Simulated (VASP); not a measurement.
Ca2Si3H2Ir3W3Cl2 (an interface model), 15 atoms in the cell. The cell holds a interface, 15 atoms: a = 7.344 Å, b = 3.663 Å, c = 9.253 Å, α = 92.22°, β = 93.83°, γ = 85.59°. The cell was built by a generator and needn't be a form met in nature.

* Program: VASP 6.6.1
* Task: single point
* Functional: PBE
* Potentials or basis: VASP PAW PBE potentials, release 64 (Cl, H, Ca_sv, W_sv, Ir, Si)
* Cutoff: 520 eV
* k mesh: 2 × 4 × 2
* Occupations: gaussian, width 0.1 eV
* Spin: no spin polarisation
* Dipole correction: no
* Further INCAR settings: LREAL = Auto; ALGO = Fast; EDIFF = 1e-06; NBANDS = 72

Potentials or basis: VASP PAW PBE potentials, release 64 (Cl, H, Ca_sv, W_sv, Ir, Si).

Launch:

```sh
$ cat potpaw_PBE.64/Cl/POTCAR potpaw_PBE.64/H/POTCAR potpaw_PBE.64/Ca_sv/POTCAR potpaw_PBE.64/W_sv/POTCAR potpaw_PBE.64/Ir/POTCAR potpaw_PBE.64/Si/POTCAR > POTCAR
$ mpirun -np 1 vasp_std > vasp.out
```

Hardware: 1 thread of Intel(R) Xeon(R) Platinum 8488C (Sapphire Rapids), with other jobs on the host.

Task: How long does it take, and how much memory?

Result: It took 8.9 min on 1 thread of Intel(R) Xeon(R) Platinum 8488C (Sapphire Rapids) (shared host), peak memory 0.42 GiB. Counts: scf iterations 26, k points 12.
